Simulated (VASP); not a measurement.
```
CELL_PARAMETERS angstrom
      0.00000     2.17830     2.17830
      2.17830     0.00000     2.17830
      2.17830     2.17830     0.00000
ATOMIC_POSITIONS crystal
  Nb 0.00000 0.00000 0.00000
  C  0.50000 0.50000 0.50000
```

Computed with PBE GGA with D3 dispersion (Becke-Johnson damping), VASP's PBE PAW potentials (set 64) (plane waves; VASP 6.6.1). Numerical set-up: 520 eV cut-off, 14×14×14 Γ-centred mesh, first-order Methfessel-Paxton smearing of 0.10 eV, potentials Nb_sv C.

Problem. Give the stress tensor in GPa (positive for a compressed cell).

Solution. 
```
22.28   0.00   0.00
 0.00  22.28   0.00
 0.00   0.00  22.28
```
The pressure is its mean diagonal, 22.28 GPa.

The compound is NbC in the rock salt structure. This cell is one point of a volume scan, at 0.94 of the reference volume. The electron count is odd and the run is not spin-polarised, which forces a metal.
